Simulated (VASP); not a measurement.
Computed with PBE GGA, VASP's PBE PAW potentials (set 64) (plane waves; VASP).

VASP ran on this input.

### INCAR
```
# general
SYSTEM  = S48Si24
PREC    = Normal
ENCUT   = 400
LREAL   = Auto
LASPH   = .True.
SYMPREC = 1E-4

# electronic loop
EDIFF   = 1E-6
NELM    = 100
NELMIN  = 4
ALGO    = Fast

# smearing
ISMEAR  = 0
SIGMA   = 0.05

# functional
GGA     = PE

# output
LWAVE   = .False.
LCHARG  = .False.
LORBIT  = 11
LVHAR   = .True.
```

**KPOINTS**
```
Automatic mesh
0
Gamma
1 1 1
0 0 0
```

**POSCAR**
```
S48Si24
1
   -6.3441986409    11.1323871523     5.5877505177
    9.5162979613   -16.6985807284     8.3816257766
    6.3441986409    11.1323871523    -5.5877505177
Si S
24 48
Direct
  0.3750518018   0.2500435441   0.0000110159
  0.1249481982   0.0832894559   0.9999889841
  0.3750518018   0.2500435441   0.5000110159
  0.1249481982   0.0832894559   0.4999889841
  0.3750518018   0.5833765441   0.0000110159
  0.1249481982   0.4166234559   0.9999889841
  0.3750518018   0.5833765441   0.5000110159
  0.1249481982   0.4166234559   0.4999889841
  0.3750518018   0.9167105441   0.0000110159
  0.1249481982   0.7499564559   0.9999889841
  0.3750518018   0.9167105441   0.5000110159
  0.1249481982   0.7499564559   0.4999889841
  0.8750518018   0.2500435441   0.0000110159
  0.6249481982   0.0832894559   0.9999889841
  0.8750518018   0.2500435441   0.5000110159
  0.6249481982   0.0832894559   0.4999889841
  0.8750518018   0.5833765441   0.0000110159
  0.6249481982   0.4166234559   0.9999889841
  0.8750518018   0.5833765441   0.5000110159
  0.6249481982   0.4166234559   0.4999889841
  0.8750518018   0.9167105441   0.0000110159
  0.6249481982   0.7499564559   0.9999889841
  0.8750518018   0.9167105441   0.5000110159
  0.6249481982   0.7499564559   0.4999889841
  0.4481279478   0.2727943237   0.3573833625
  0.0518720522   0.0605396763   0.1426166375
  0.3017605000   0.1061078394   0.4610340550
  0.1982395000   0.2272251606   0.0389659450
  0.4481279478   0.2727943237   0.8573833625
  0.0518720522   0.0605396763   0.6426166375
  0.3017605000   0.1061078394   0.9610340550
  0.1982395000   0.2272251606   0.5389659450
  0.4481279478   0.6061273237   0.3573833625
  0.0518720522   0.3938726763   0.1426166375
  0.3017605000   0.4394408394   0.4610340550
  0.1982395000   0.5605591606   0.0389659450
  0.4481279478   0.6061273237   0.8573833625
  0.0518720522   0.3938726763   0.6426166375
  0.3017605000   0.4394408394   0.9610340550
  0.1982395000   0.5605591606   0.5389659450
  0.4481279478   0.9394603237   0.3573833625
  0.0518720522   0.7272056763   0.1426166375
  0.3017605000   0.7727748394   0.4610340550
  0.1982395000   0.8938921606   0.0389659450
  0.4481279478   0.9394603237   0.8573833625
  0.0518720522   0.7272056763   0.6426166375
  0.3017605000   0.7727748394   0.9610340550
  0.1982395000   0.8938921606   0.5389659450
  0.9481279478   0.2727943237   0.3573833625
  0.5518720522   0.0605396763   0.1426166375
  0.8017605000   0.1061078394   0.4610340550
  0.6982395000   0.2272251606   0.0389659450
  0.9481279478   0.2727943237   0.8573833625
  0.5518720522   0.0605396763   0.6426166375
  0.8017605000   0.1061078394   0.9610340550
  0.6982395000   0.2272251606   0.5389659450
  0.9481279478   0.6061273237   0.3573833625
  0.5518720522   0.3938726763   0.1426166375
  0.8017605000   0.4394408394   0.4610340550
  0.6982395000   0.5605591606   0.0389659450
  0.9481279478   0.6061273237   0.8573833625
  0.5518720522   0.3938726763   0.6426166375
  0.8017605000   0.4394408394   0.9610340550
  0.6982395000   0.5605591606   0.5389659450
  0.9481279478   0.9394603237   0.3573833625
  0.5518720522   0.7272056763   0.1426166375
  0.8017605000   0.7727748394   0.4610340550
  0.6982395000   0.8938921606   0.0389659450
  0.9481279478   0.9394603237   0.8573833625
  0.5518720522   0.7272056763   0.6426166375
  0.8017605000   0.7727748394   0.9610340550
  0.6982395000   0.8938921606   0.5389659450
```

POTCAR, in this order: Si S (PBE.64 set). Program: vasp_gam. Read from the step before: WAVECAR.

The resulting files:

**OSZICAR**
```
       N       E                     dE             d eps       ncg     rms          rms(c)
DAV:   1    -0.377310667564E+03   -0.37731E+03   -0.22338E-05   672   0.914E-03    0.523E-03
RMM:   2    -0.377310667081E+03    0.48265E-06   -0.30608E-06   309   0.300E-03    0.464E-03
RMM:   3    -0.377310666985E+03    0.96410E-07   -0.93596E-07   321   0.163E-03    0.406E-03
RMM:   4    -0.377310666880E+03    0.10551E-06   -0.34498E-07   306   0.102E-03
   1 F= -.37731067E+03 E0= -.37731067E+03  d E =-.150825E-14
```

OUTCAR:
```
------------------------ aborting loop because EDIFF is reached ----------------------------------------
  FORCE on cell =-STRESS in cart. coord.  units (eV):
  Direction    XX          YY          ZZ          XY          YZ          ZX
  --------------------------------------------------------------------------------------
  Total        0.0098808     -0.5724462     -0.3621648      0.0632529      0.2067743     -0.0139381
  in kB        0.0066857     -0.3873396     -0.2450550      0.0427994      0.1399116     -0.0094311
  external PRESSURE =      -0.2085696 kB  Pullay stress =       0.0000000 kB
  volume of cell :     2367.85
      direct lattice vectors                 reciprocal lattice vectors
    -6.344198641 11.132387152  5.587750518    -0.000000000  0.044913997  0.089481447
     9.516297961-16.698580728  8.381625777     0.052541440  0.000000000  0.059654298
     6.344198641 11.132387152 -5.587750518     0.078812160  0.044913997  0.000000000
 POSITION                                       TOTAL-FORCE (eV/Angst)
 -----------------------------------------------------------------------------------
      0.00016     -0.00003      4.19141         0.000558      0.001784     -0.013604
      6.34404     11.13242     -4.19141        -0.000558     -0.001784      0.013604
      3.17225      5.56617      1.39753         0.000558      0.001784     -0.013604
      3.17194      5.56623     -1.39753        -0.000558     -0.001784      0.013604
      3.17225     -5.56622      6.98528         0.000558      0.001784     -0.013604
      9.51615      5.56622     -1.39753        -0.000558     -0.001784      0.013604
      6.34435     -0.00002      4.19140         0.000558      0.001784     -0.013604
      6.34405      0.00002      1.39635        -0.000558     -0.001784      0.013604
      6.34436    -11.13242      9.77916         0.000558      0.001784     -0.013604
     12.68824      0.00003      1.39634        -0.000558     -0.001784      0.013604
      9.51646     -5.56623      6.98528         0.000558      0.001784     -0.013604
      9.51614     -5.56617      4.19022        -0.000558     -0.001784      0.013604
     -3.17194      5.56617      6.98528         0.000558      0.001784     -0.013604
      3.17194     16.69861     -1.39753        -0.000558     -0.001784      0.013604
      0.00016     11.13236      4.19141         0.000558      0.001784     -0.013604
     -0.00016     11.13242      1.39634        -0.000558     -0.001784      0.013604
      0.00015     -0.00002      9.77915         0.000558      0.001784     -0.013604
      6.34405     11.13241      1.39635        -0.000558     -0.001784      0.013604
      3.17225      5.56617      6.98528         0.000558      0.001784     -0.013604
      3.17195      5.56622      4.19022        -0.000558     -0.001784      0.013604
      3.17226     -5.56623     12.57303         0.000558      0.001784     -0.013604
      9.51614      5.56622      4.19022        -0.000558     -0.001784      0.013604
      6.34436     -0.00003      9.77916         0.000558      0.001784     -0.013604
      6.34404      0.00003      6.98410        -0.000558     -0.001784      0.013604
      2.02029      4.41199      2.79352        -0.008167      0.000302     -0.001059
      1.15182      1.15420      0.00036         0.008167     -0.000302      0.001059
      2.02022      6.71987     -0.00062        -0.002549     -0.010159     -0.000833
      1.15188     -1.15367      2.79450         0.002549      0.010159      0.000833
      5.19239      9.97818     -0.00036        -0.008167      0.000302     -0.001059
      4.32391      6.72039     -2.79351         0.008167     -0.000302      0.001059
      5.19232     12.28607     -2.79450        -0.002549     -0.010159     -0.000833
      4.32398      4.41252      0.00062         0.002549      0.010159      0.000833
      5.19239     -1.15420      5.58739        -0.008167      0.000302     -0.001059
      4.32391     -4.41199      2.79424         0.008167     -0.000302      0.001059
      5.19231      1.15369      2.79325        -0.002549     -0.010159     -0.000833
      4.32398     -6.71988      5.58838         0.002549      0.010159      0.000833
      8.36449      4.41199      2.79352        -0.008167      0.000302     -0.001059
      7.49601      1.15420      0.00036         0.008167     -0.000302      0.001059
      8.36441      6.71988     -0.00063        -0.002549     -0.010159     -0.000833
      7.49608     -1.15369      2.79450         0.002549      0.010159      0.000833
      8.36448     -6.72039      8.38126        -0.008167      0.000302     -0.001059
      7.49601     -9.97818      5.58811         0.008167     -0.000302      0.001059
      8.36442     -4.41252      5.58713        -0.002549     -0.010159     -0.000833
      7.49608    -12.28607      8.38225         0.002549      0.010159      0.000833
     11.53658     -1.15420      5.58739        -0.008167      0.000302     -0.001059
     10.66811     -4.41199      2.79423         0.008167     -0.000302      0.001059
     11.53652      1.15367      2.79325        -0.002549     -0.010159     -0.000833
     10.66818     -6.71987      5.58838         0.002549      0.010159      0.000833
     -1.15181      9.97818      5.58739        -0.008167      0.000302     -0.001059
     -2.02028      6.72039      2.79424         0.008167     -0.000302      0.001059
     -1.15188     12.28607      2.79325        -0.002549     -0.010159     -0.000833
     -2.02022      4.41252      5.58837         0.002549      0.010159      0.000833
      2.02029     15.54437      2.79352        -0.008167      0.000302     -0.001059
      1.15182     12.28658      0.00036         0.008167     -0.000302      0.001059
      2.02022     17.85226     -0.00062        -0.002549     -0.010159     -0.000833
      1.15188      9.97871      2.79450         0.002549      0.010159      0.000833
      2.02029      4.41199      8.38127        -0.008167      0.000302     -0.001059
      1.15181      1.15420      5.58811         0.008167     -0.000302      0.001059
      2.02021      6.71988      5.58712        -0.002549     -0.010159     -0.000833
      1.15189     -1.15369      8.38225         0.002549      0.010159      0.000833
      5.19239      9.97818      5.58739        -0.008167      0.000302     -0.001059
      4.32391      6.72040      2.79424         0.008167     -0.000302      0.001059
      5.19231     12.28607      2.79325        -0.002549     -0.010159     -0.000833
      4.32398      4.41251      5.58838         0.002549      0.010159      0.000833
      5.19238     -1.15420     11.17514        -0.008167      0.000302     -0.001059
      4.32391     -4.41199      8.38198         0.008167     -0.000302      0.001059
      5.19232      1.15367      8.38100        -0.002549     -0.010159     -0.000833
      4.32398     -6.71987     11.17613         0.002549      0.010159      0.000833
      8.36448      4.41200      8.38126        -0.008167      0.000302     -0.001059
      7.49601      1.15421      5.58811         0.008167     -0.000302      0.001059
      8.36442      6.71987      5.58713        -0.002549     -0.010159     -0.000833
      7.49608     -1.15368      8.38225         0.002549      0.010159      0.000833
 -----------------------------------------------------------------------------------
    total drift:                               -0.000000     -0.000000     -0.000000
  FREE ENERGIE OF THE ION-ELECTRON SYSTEM (eV)
  ---------------------------------------------------
  free  energy   TOTEN  =      -377.3106668795 eV

  energy  without entropy=     -377.3106668795  energy(sigma->0) =     -377.31066688

 total charge

# of ion       s       p       d       tot
------------------------------------------
    1        0.701   0.856   0.000   1.557
    2        0.701   0.856   0.000   1.557
    3        0.701   0.856   0.000   1.557
    4        0.701   0.856   0.000   1.557
    5        0.701   0.856   0.000   1.557
    6        0.701   0.856   0.000   1.557
    7        0.701   0.856   0.000   1.557
    8        0.701   0.856   0.000   1.557
    9        0.701   0.856   0.000   1.557
   10        0.701   0.856   0.000   1.557
   11        0.701   0.856   0.000   1.557
   12        0.701   0.856   0.000   1.557
...
```
(Selected blocks of OUTCAR.)

The supercell is sampled at Γ alone, which is coarse: total energies, pressure and levels can be off, energies of defects by several tenths of an eV.

The cell is a supercell, built from a database entry that may be metastable or hypothetical.
